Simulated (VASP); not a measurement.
Level of theory: PBEsol GGA, VASP's PBE PAW potentials (set 64) (plane waves; VASP).

VASP ran on this input.

### INCAR
```
ALGO = Normal
EDIFF = 1E-6
EDIFFG = -0.02
ENCUT = 500
GGA = PS
IBRION = 2
ISIF = 3
ISMEAR = 1
LASPH = .TRUE.
LCHARG = .FALSE.
LMAXMIX = 4
LREAL = .FALSE.
LWAVE = .FALSE.
NELM = 100
NSW = 40
PREC = Accurate
PSTRESS = 450
SIGMA = 0.1
SYSTEM = Te
```

**POSCAR**
```
Te
1
    1.5544738359    -2.6920455997     0.0000775663
    1.5544738359     2.6920455997    -0.0000775663
    0.0000000000    -0.0003805649     7.4221690793
Te
3
Direct
  0.0000002883   0.3329418905   0.6666669259
  0.6670578211   0.6670578211   0.0000000000
  0.3329418905   0.0000002883   0.3333330741
```

### KPOINTS
```
Automatic mesh
0
Gamma
11 11 4
0 0 0
```

POTCAR, in this order: Te (PBE.64 set). Program: vasp_std.

The resulting files:

File OSZICAR:
```
       N       E                     dE             d eps       ncg     rms          rms(c)
DAV:   1     0.795491252492E+02    0.79549E+02   -0.68975E+03  3588   0.112E+03
DAV:   2    -0.386841658842E+01   -0.83418E+02   -0.79893E+02  4710   0.170E+02
DAV:   3    -0.826067401581E+01   -0.43923E+01   -0.43080E+01  4429   0.438E+01
DAV:   4    -0.830728941083E+01   -0.46615E-01   -0.46595E-01  4118   0.557E+00
DAV:   5    -0.830790492822E+01   -0.61552E-03   -0.61551E-03  4537   0.702E-01    0.199E+01
DAV:   6    -0.829690211042E+01    0.11003E-01   -0.13424E-03  4279   0.235E-01    0.121E+01
DAV:   7    -0.829049284306E+01    0.64093E-02   -0.28889E-03  4233   0.333E-01    0.126E-01
DAV:   8    -0.829050436952E+01   -0.11526E-04   -0.90160E-05  4218   0.681E-02    0.104E-01
DAV:   9    -0.829050238511E+01    0.19844E-05   -0.44173E-06  4438   0.169E-02    0.102E-01
DAV:  10    -0.829050099555E+01    0.13896E-05   -0.58010E-07  2669   0.627E-03    0.152E-02
DAV:  11    -0.829050081823E+01    0.17732E-06   -0.46488E-08  2459   0.163E-03
   1 F= 0.91568140E+01 E0= 0.91565543E+01  d E =0.915681E+01
       N       E                     dE             d eps       ncg     rms          rms(c)
DAV:   1    -0.370223861005E+01    0.45883E+01   -0.69205E+01  3843   0.496E+01    0.177E+01
DAV:   2    -0.233038670527E+01    0.13719E+01   -0.15982E+00  4163   0.908E+00    0.742E+00
DAV:   3    -0.162274876666E+01    0.70764E+00   -0.68354E-01  3853   0.468E+00    0.282E+00
DAV:   4    -0.156858218722E+01    0.54167E-01   -0.59669E-02  4156   0.142E+00    0.249E+00
DAV:   5    -0.156509019430E+01    0.34920E-02   -0.20149E-02  4178   0.780E-01    0.359E-01
DAV:   6    -0.156300981174E+01    0.20804E-02   -0.33383E-03  3798   0.349E-01    0.261E-01
DAV:   7    -0.156301348971E+01   -0.36780E-05   -0.64730E-05  4318   0.653E-02    0.131E-02
DAV:   8    -0.156301317606E+01    0.31365E-06   -0.75731E-07  2744   0.789E-03
   2 F= 0.11465411E+02 E0= 0.11465887E+02  d E =0.230860E+01
       N       E                     dE             d eps       ncg     rms          rms(c)
DAV:   1    -0.864585709864E+01   -0.70828E+01   -0.35548E+01  3903   0.319E+01    0.134E+01
DAV:   2    -0.786709678476E+01    0.77876E+00   -0.10922E+00  3993   0.737E+00    0.502E+00
DAV:   3    -0.757887681341E+01    0.28822E+00   -0.16656E-01  3938   0.242E+00    0.284E+00
DAV:   4    -0.743439567476E+01    0.14448E+00   -0.19574E-01  3813   0.232E+00    0.480E+00
DAV:   5    -0.743294671997E+01    0.14490E-02   -0.43434E-03  4101   0.463E-01    0.247E+00
DAV:   6    -0.743129042782E+01    0.16563E-02   -0.26135E-03  3888   0.260E-01    0.432E-01
DAV:   7    -0.743130026313E+01   -0.98353E-05   -0.76631E-05  4043   0.643E-02    0.196E-01
DAV:   8    -0.743130298380E+01   -0.27207E-05   -0.13188E-06  3591   0.886E-03    0.448E-02
DAV:   9    -0.743130335639E+01   -0.37259E-06   -0.11420E-07  2224   0.255E-03
   3 F= 0.89576891E+01 E0= 0.89577823E+01  d E =-.199125E+00
       N       E                     dE             d eps       ncg     rms          rms(c)
DAV:   1    -0.735902174760E+01    0.72281E-01   -0.15987E-02  3733   0.692E-01    0.209E-01
DAV:   2    -0.735867255401E+01    0.34919E-03   -0.42595E-04  4038   0.146E-01    0.794E-02
DAV:   3    -0.735852477802E+01    0.14778E-03   -0.12682E-04  3928   0.628E-02    0.630E-02
DAV:   4    -0.735849533241E+01    0.29446E-04   -0.35227E-05  4073   0.315E-02    0.834E-02
DAV:   5    -0.735849205148E+01    0.32809E-05   -0.39324E-06  3453   0.110E-02    0.447E-03
DAV:   6    -0.735849214949E+01   -0.98006E-07   -0.13848E-07  1999   0.286E-03
   4 F= 0.89563078E+01 E0= 0.89564441E+01  d E =-.200506E+00
       N       E                     dE             d eps       ncg     rms          rms(c)
DAV:   1    -0.733645938199E+01    0.22033E-01   -0.14239E-03  3738   0.207E-01    0.648E-02
DAV:   2    -0.733642933081E+01    0.30051E-04   -0.37667E-05  4063   0.436E-02    0.235E-02
DAV:   3    -0.733641719164E+01    0.12139E-04   -0.11155E-05  3973   0.186E-02    0.194E-02
DAV:   4    -0.733641501974E+01    0.21719E-05   -0.31847E-06  3168   0.952E-03    0.247E-02
DAV:   5    -0.733641471021E+01    0.30953E-06   -0.33627E-07  1974   0.345E-03
   5 F= 0.89562497E+01 E0= 0.89563991E+01  d E =-.200564E+00
       N       E                     dE             d eps       ncg     rms          rms(c)
DAV:   1    -0.734916706697E+01   -0.12752E-01   -0.18256E-03  4160   0.258E-01    0.582E-02
DAV:   2    -0.734913899105E+01    0.28076E-04   -0.72984E-05  3818   0.564E-02    0.239E-02
DAV:   3    -0.734912747449E+01    0.11517E-04   -0.72279E-06  4269   0.170E-02    0.101E-02
DAV:   4    -0.734912222683E+01    0.52477E-05   -0.81186E-06  3808   0.165E-02    0.129E-02
DAV:   5    -0.734912224728E+01   -0.20451E-07   -0.37535E-07  1929   0.413E-03
   6 F= 0.89562337E+01 E0= 0.89564797E+01  d E =-.160196E-04
```

OUTCAR:
```
------------------------ aborting loop because EDIFF is reached ----------------------------------------
  FORCE on cell =-STRESS in cart. coord.  units (eV):
  Direction    XX          YY          ZZ          XY          YZ          ZX
  --------------------------------------------------------------------------------------
  Total       16.2505315     16.2479517     16.2681287      0.0000000     -0.0003575      0.0000000
  in kB      448.4869384    448.4157415    448.9725903      0.0000000     -0.0098665      0.0000000
  external PRESSURE =      -1.3749099 kB  Pullay stress =     450.0000000 kB
  volume of cell :       58.05
      direct lattice vectors                 reciprocal lattice vectors
     1.519288777 -2.631062809  0.000015894     0.329101358 -0.190037273 -0.000005406
     1.519288777  2.631062809 -0.000015894     0.329101358  0.190037273  0.000005406
     0.000000000 -0.000206581  7.261507862     0.000000000  0.000000832  0.137712445
 POSITION                                       TOTAL-FORCE (eV/Angst)
 -----------------------------------------------------------------------------------
      0.50592      0.87600      4.84100         0.001606      0.002785     -0.000007
      2.02673     -0.00021      7.26151        -0.003212      0.000000      0.000000
      0.50592     -0.87621      2.42051         0.001606     -0.002785      0.000007
 -----------------------------------------------------------------------------------
    total drift:                                0.000000      0.000000      0.000000
  FREE ENERGIE OF THE ION-ELECTRON SYSTEM (eV)
  ---------------------------------------------------
  free  energy   TOTEN  =        -7.3491222473 eV

  energy  without entropy=       -7.3483843717  energy(sigma->0) =       -7.34887629
  enthalpy is  TOTEN    =         8.9562337206 eV   P V=       16.3053559679

 reached required accuracy - stopping structural energy minimisation
```
(Selected blocks of OUTCAR.)

### CONTCAR
```
Te
   1.00000000000000
     1.5192887774696306   -2.6310628091171258    0.0000158937743572
     1.5192887774696306    2.6310628091171258   -0.0000158937743572
     0.0000000000000000   -0.0002065811480412    7.2615078620890507
  Te
     3
Direct
     0.0000002515522145    0.3329988028275557    0.6666667397734950
     0.6670009455202350    0.6670009455202350    1.0000000000000000
     0.3329988028275557    0.0000002515522145    0.3333332602265051
```

**OUTCAR**
```
 val. band max:       13.8707607584   @ k =   0.4545   0.3636   0.5000

 cond. band min:      13.8729546135   @ k =   0.3636   0.1818   0.5000


 Fermi energy:        13.8721206170

 k-point     1 :       0.0000    0.0000    0.0000
  band No.  band energies     occupation
      1      -3.7141      2.00000
      2      -0.7853      2.00000
      3      -0.7853      2.00000
      4       8.7545      2.00000
      5       8.7545      2.00000
      6      17.1891      0.00000
      7      17.1933      0.00000
      8      17.1938      0.00000
      9      17.1981      0.00000
     10      19.2778      0.00000
     11      19.2810      0.00000
     12      19.9065      0.00000
     13      21.9827      0.00000

 k-point     2 :       0.0909    0.0000   -0.0000
  band No.  band energies     occupation
      1      -3.5292      2.00000
      2      -0.6048      2.00000
      3      -0.6033      2.00000
      4       8.9089      2.00000
      5       8.9166      2.00000
      6      14.9756     -0.00000
      7      16.0099      0.00000
      8      16.4933      0.00000
      9      17.6539      0.00000
     10      17.6872      0.00000
     11      18.7028      0.00000
     12      19.5520      0.00000
     13      21.0419      0.00000

 k-point     3 :       0.1818    0.0000    0.0000
  band No.  band energies     occupation
      1      -2.9755      2.00000
      2      -0.0711      2.00000
      3      -0.0578      2.00000
      4       9.3102      2.00000
      5       9.3766      2.00000
      6      11.9705      2.00000
      7      14.2335     -0.00000
      8      14.7278     -0.00000
      9      14.7380     -0.00000
     10      17.1640      0.00000
     11      17.5995      0.00000
     12      18.7442      0.00000
     13      19.3533      0.00000

 k-point     4 :       0.2727   -0.0000    0.0000
  band No.  band energies     occupation
      1      -2.0589      2.00000
      2       0.7821      2.00000
      3       0.8455      2.00000
...
```

Energy and stress use the plane-wave basis of the starting cell. Unless said otherwise, spin-orbit coupling is left out, though it shifts the bands of the heavy elements here.

The compound is Te in the trig structure. This run relaxes it under an external pressure of 45 GPa. Symmetry was kept, so distortions that lower it aren't found.
